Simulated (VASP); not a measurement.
# HfBe2 (P4_2/mnm) in VASP: further runs, part 2 of 2

VASP 6.6.1.

## (3) Single point, PBEsol

This run uses another cell than the first one, of 16.82 Å³/atom, 1.020 times its volume.

Input file INCAR:

```
SYSTEM = HfBe2
PREC = Accurate
ENCUT = 520
EDIFF = 1E-6
ISMEAR = -1
SIGMA = 0.05
LREAL = .FALSE.
LASPH = .TRUE.
NELM = 60
ALGO = Normal
ISIF = 2
LWAVE = .FALSE.
LCHARG = .FALSE.
GGA = PS
NBANDS = 23
```

Input file KPOINTS:

```
regular mesh
0
G
  5 5 4
  0 0 0
```

Input file POSCAR:

```
HfBe2
1.0
    4.5930674669      0.0000000000      0.0000000000
    0.0000000000      4.5930674669      0.0000000000
    0.0000000000      0.0000000000      4.7840711745
Hf Be
2 4
Direct
    0.0000000000      0.0000000000      0.0000000000
    0.5000000000      0.5000000000      0.5000000000
    0.3554616040      0.3554616040      0.0000000000
    0.1445383960      0.8554616040      0.5000000000
    0.6445383960      0.6445383960      0.0000000000
    0.8554616040      0.1445383960      0.5000000000
```

Potentials or basis: VASP PAW PBE potentials, release 64 (Hf_pv, Be).

The run is started by

```sh
$ cat potpaw_PBE.64/Hf_pv/POTCAR potpaw_PBE.64/Be/POTCAR > POTCAR
$ mpirun -np 1 vasp_std > vasp.out
```

OUTCAR:

```text
SYSTEM = HfBe2
   PREC = Accurate
   ENCUT = 520
   EDIFF = 1E-6
   ISMEAR = -1
   LREAL = .FALSE.
   LASPH = .TRUE.
   NELM = 60
   ISIF = 2
   GGA = PS

 ion  position               nearest neighbor table
   1  0.000  0.000  0.000-   3 2.31   5 2.31   4 2.57   6 2.57   4 2.57   6 2.57
   2  0.500  0.500  0.500-   4 2.31   6 2.31   5 2.57   3 2.57   3 2.57   5 2.57
   3  0.355  0.355  0.000-   5 1.88   1 2.31   2 2.57   2 2.57
   4  0.145  0.855  0.500-   6 1.88   2 2.31   1 2.57   1 2.57
   5  0.645  0.645  0.000-   3 1.88   1 2.31   2 2.57   2 2.57
   6  0.855  0.145  0.500-   4 1.88   2 2.31   1 2.57   1 2.57

  LATTYP: Found a simple tetragonal cell.
 ALAT       =     4.5930674669
 C/A-ratio  =     1.0415852171

  Lattice vectors:

 A1 = (   4.5930674669,   0.0000000000,   0.0000000000)
 A2 = (   0.0000000000,   4.5930674669,   0.0000000000)
 A3 = (   0.0000000000,   0.0000000000,   4.7840711745)

Analysis of symmetry for initial positions (statically):
=====================================================================
 Subroutine PRICEL returns:
 Original cell was already a primitive cell.

 Routine SETGRP: Setting up the symmetry group for a
 simple tetragonal supercell.

 Subroutine GETGRP returns: Found 16 space group operations
 (whereof  8 operations were pure point group operations)
 out of a pool of 16 trial point group operations.

The static configuration has the point symmetry D_2h.
 The point group associated with its full space group is D_4h.

Analysis of symmetry for dynamics (positions and initial velocities):
=====================================================================
 Subroutine PRICEL returns:
 Original cell was already a primitive cell.

 Routine SETGRP: Setting up the symmetry group for a
 simple tetragonal supercell.

 Subroutine GETGRP returns: Found 16 space group operations
 (whereof  8 operations were pure point group operations)
 out of a pool of 16 trial point group operations.

The dynamic configuration has the point symmetry D_2h.
 The point group associated with its full space group is D_4h.

 Subroutine INISYM returns: Found 16 space group operations
 (whereof  8 operations are pure point group operations),
 and found     1 'primitive' translations

----------------------------------------------------------------------------------------

                                     Primitive cell

  volume of cell :     100.9261

  direct lattice vectors                    reciprocal lattice vectors
     4.593067467  0.000000000  0.000000000     0.217719423  0.000000000  0.000000000
     0.000000000  4.593067467  0.000000000     0.000000000  0.217719423  0.000000000
     0.000000000  0.000000000  4.784071175     0.000000000  0.000000000  0.209026991

  length of vectors
     4.593067467  4.593067467  4.784071175     0.217719423  0.217719423  0.209026991

  position of ions in fractional coordinates (direct lattice)
     0.000000000  0.000000000  0.000000000
     0.500000000  0.500000000  0.500000000
     0.355461604  0.355461604  0.000000000
     0.144538396  0.855461604  0.500000000
     0.644538396  0.644538396  0.000000000
     0.855461604  0.144538396  0.500000000

[... 33 lines left out ...]
 Found     18 irreducible k-points:

 Following reciprocal coordinates:
            Coordinates               Weight
  0.000000  0.000000  0.000000      1.000000
  0.200000  0.000000  0.000000      4.000000
  0.400000  0.000000  0.000000      4.000000
  0.200000  0.200000  0.000000      4.000000
  0.400000  0.200000  0.000000      8.000000
  0.400000  0.400000  0.000000      4.000000
[... 10 lines left out ...]
  0.400000  0.200000  0.500000      8.000000
  0.400000  0.400000  0.500000      4.000000
   k-points           NKPTS =     18   k-points in BZ     NKDIM =     18   number of bands    NBANDS=     23
   number of dos      NEDOS =    301   number of ions     NIONS =      6
   total plane-waves  NPLWV =  46656
   dimension x,y,z NGX =    36 NGY =   36 NGZ =   36
   dimension x,y,z NGXF=    72 NGYF=   72 NGZF=   72
   ions per type =               2   4
   NGX,Y,Z   is equivalent  to a cutoff of  13.03, 13.03, 12.51 a.u.
   NGXF,Y,Z  is equivalent  to a cutoff of  26.06, 26.06, 25.02 a.u.
 SYSTEM =  HfBe2
   PREC   = accura    normal or accurate (medium, high low for compatibility)
   ISTART =      0    job   : 0-new  1-cont  2-samecut
   ICHARG =      2    charge: 1-file 2-atom 10-const
   ISPIN  =      1    spin polarized calculation?
   LNONCOLLINEAR =      F non collinear calculations
   LSORBIT =      F    spin-orbit coupling
   LASPH  =      T    aspherical Exc in radial PAW
   ENCUT  =  520.0 eV  38.22 Ry    6.18 a.u.   8.54  8.54  8.90*2*pi/ulx,y,z
   NELM   =     60;   NELMIN=  2; NELMDL= -5     # of ELM steps
   EDIFF  = 0.1E-05   stopping-criterion for ELM
   LREAL  =      F    real-space projection
   EDIFFG = 0.1E-04   stopping-criterion for IOM
   NSW    =      0    number of steps for IOM
   IBRION =     -1    ionic relax: 0-MD 1-quasi-New 2-CG
   NFREE  =      0    steps in history (QN), initial steepest desc. (CG)
   ISIF   =      2    stress and relaxation
   ISYM   =      2    0-nonsym 1-usesym 2-fastsym
   POTIM  = 0.5000    time-step for ionic-motion
   TEBEG  =    0.0;   TEEND  =   0.0 temperature during run
   PSTRESS=    0.0 pullay stress
   NELECT =      28.0000    total number of electrons
   NUPDOWN=      -1.0000    fix difference up-down
   EMIN   =  10.00;   EMAX   =-10.00  energy-range for DOS
   EFERMI =   0.00;   METHOD = LEGACY
   ISMEAR =    -1;   SIGMA  =   0.05  broadening in eV -4-tet -1-fermi 0-gaus
   EFERMI_NEDOS =   21; number of points for ismear=-14 and -15
   IALGO  =     38    algorithm
   IMIX   =      4    mixing-type and parameters
     AMIX     =   0.40;   BMIX     =  1.00
     AMIX_MAG =   1.60;   BMIX_MAG =  1.00
  volume/ion in A,a.u.               =      16.82       113.51
  Fermi-wavevector in a.u.,A,eV,Ry     =   1.067726  2.017709 15.511165  1.140038
  Thomas-Fermi vector in A             =   2.203351
   LORBIT       =      0    0 simple, 1 ext, 2 COOP (PROOUT), +10 PAW based schemes
   GGA     = PS    functional components
   LHFCALC =     F    Hartree Fock is set to
   AEXX    =    0.0000 exact exchange contribution
   IVDW    =     0    specifies the selected vdW correction
   LEPSILON=     F    determine dielectric tensor
   LRPA    =     F    only Hartree local field effects (RPA)
 non-spin polarized calculation
  energy-cutoff  :      520.00
  volume of cell :      100.93
 maximum number of plane-waves:      2732
 NGX is ok and might be reduce to    36
   NGX = 17   NGY = 17   NGZ = 17

 number of electron      28.0000002 magnetization

 Free energy of the ion-electron system (eV)
  ---------------------------------------------------
  ext. energy  EPLUGINS =         0.00000000
  ---------------------------------------------------
  free energy    TOTEN  =       -29.90752243 eV

  energy without entropy =      -29.88317619  energy(sigma->0) =      -29.89534931

 E-fermi :   2.7965     XC(G=0):  -9.8404

 val. band max:        2.7520738640   @ k =   0.0000   0.0000   0.0000
 cond. band min:       2.8043049295   @ k =   0.4000   0.4000   0.5000
 fundamental gap:      0.0522310655
 Fermi energy:         2.7964642832

 k-point     1 :       0.0000    0.0000    0.0000
  band No.  band energies     occupation
      1     -27.6627      2.00000
      2     -27.6627      2.00000
      3     -27.4501      2.00000
      4     -27.4501      2.00000
      5     -27.3983      2.00000
      6     -27.3524      2.00000
[... 457 lines left out ...]
     22       7.1625      0.00000
     23       7.2983      0.00000

------------------------ aborting loop because EDIFF is reached ----------------------------------------

  FORCE on cell =-STRESS in cart. coord.  units (eV):
  Direction    XX          YY          ZZ          XY          YZ          ZX
  --------------------------------------------------------------------------------------
  -------------------------------------------------------------------------------------
  Total       -0.2590972     -0.2590972     -0.4487529      0.0000000      0.0000000      0.0000000
  in kB       -4.1131072     -4.1131072     -7.1238469      0.0000000      0.0000000      0.0000000
  external PRESSURE =      -5.1166871 kB  Pullay stress =       0.0000000 kB

 VOLUME and BASIS-vectors are now :
 -----------------------------------------------------------------------------
  energy-cutoff  :      520.00
  volume of cell :      100.93
      direct lattice vectors                 reciprocal lattice vectors
     4.593067467  0.000000000  0.000000000     0.217719423  0.000000000  0.000000000
     0.000000000  4.593067467  0.000000000     0.000000000  0.217719423  0.000000000
     0.000000000  0.000000000  4.784071175     0.000000000  0.000000000  0.209026991

 POSITION                                       TOTAL-FORCE (eV/Angst)
 -----------------------------------------------------------------------------------
      0.00000      0.00000      0.00000         0.000000      0.000000      0.000000
      2.29653      2.29653      2.39204         0.000000      0.000000      0.000000
      1.63266      1.63266      0.00000         0.007860      0.007860     -0.000000
      0.66387      3.92919      2.39204        -0.007860      0.007860      0.000000
      2.96041      2.96041      0.00000        -0.007860     -0.007860      0.000000
      3.92919      0.66387      2.39204         0.007860     -0.007860      0.000000
 -----------------------------------------------------------------------------------
    total drift:                                0.000000      0.000000      0.000000

  FREE ENERGIE OF THE ION-ELECTRON SYSTEM (eV)
  ---------------------------------------------------
  free  energy   TOTEN  =       -29.9075224258 eV

  energy  without entropy=      -29.8831761947  energy(sigma->0) =      -29.89534931
```

OSZICAR:

```text
N       E                     dE             d eps       ncg     rms          rms(c)
DAV:   1     0.747007398067E+02    0.74701E+02   -0.13529E+04   852   0.106E+03
DAV:   2    -0.279457728520E+02   -0.10265E+03   -0.97362E+02  1004   0.246E+02
DAV:   3    -0.330122035375E+02   -0.50664E+01   -0.49366E+01  1156   0.408E+01
DAV:   4    -0.331009408956E+02   -0.88737E-01   -0.88247E-01  1004   0.544E+00
DAV:   5    -0.331034618532E+02   -0.25210E-02   -0.25175E-02  1156   0.812E-01    0.526E+01
DAV:   6    -0.302113977713E+02    0.28921E+01   -0.63034E+00   977   0.952E+00    0.314E+01
DAV:   7    -0.300060057821E+02    0.20539E+00   -0.31432E+00  1141   0.708E+00    0.588E+00
DAV:   8    -0.299199454694E+02    0.86060E-01   -0.10009E+00   961   0.375E+00    0.843E-01
DAV:   9    -0.299074455173E+02    0.12500E-01   -0.81694E-02  1028   0.134E+00    0.396E-01
DAV:  10    -0.299077805662E+02   -0.33505E-03   -0.53027E-03  1103   0.392E-01    0.500E-01
DAV:  11    -0.299075244891E+02    0.25608E-03   -0.84888E-04  1069   0.127E-01    0.556E-02
DAV:  12    -0.299075218327E+02    0.26564E-05   -0.78313E-05  1179   0.426E-02    0.233E-02
DAV:  13    -0.299075232283E+02   -0.13956E-05   -0.28916E-06   987   0.790E-03    0.196E-02
DAV:  14    -0.299075224258E+02    0.80251E-06   -0.21056E-06   848   0.598E-03
   1 F= -.29907522E+02 E0= -.29895349E+02  d E =-.243462E-01
```

It took 74 s on 1 thread of Intel Xeon 6975P-C, shared host; peak memory 0.21 GiB.

Results:

```yaml
Free_energy: -29.9075 eV
Pressure: -0.5 GPa
Largest_force: 0.011 eV/Å
Band_gap_on_the_k_mesh: none (metal or under the smearing width)
```

Forces in eV/Å, atoms in the order of the input:
```
Hf   0.000  0.000  0.000
Hf   0.000  0.000  0.000
Be   0.008  0.008  0.000
Be  -0.008  0.008  0.000
Be  -0.008 -0.008  0.000
Be   0.008 -0.008  0.000
```

Stress tensor (GPa, compression positive):
```
-0.41  0.00  0.00
 0.00 -0.41  0.00
 0.00  0.00 -0.71
```

Levels at points of the mesh, in eV from the Fermi level:
```csv
k point,band 11,band 12,band 13,band 14,band 15,band 16,band 17,band 18
"(0.00, 0.00, 0.00)",-1.00,-0.82,-0.04,-0.04,0.28,0.28,1.67,1.95
"(0.00, 0.00, 0.50)",-0.45,-0.45,-0.44,-0.44,-0.41,-0.41,-0.15,-0.15
```

Caveat: the PAW data sets were made with another functional, which shifts forces and pressure a little.
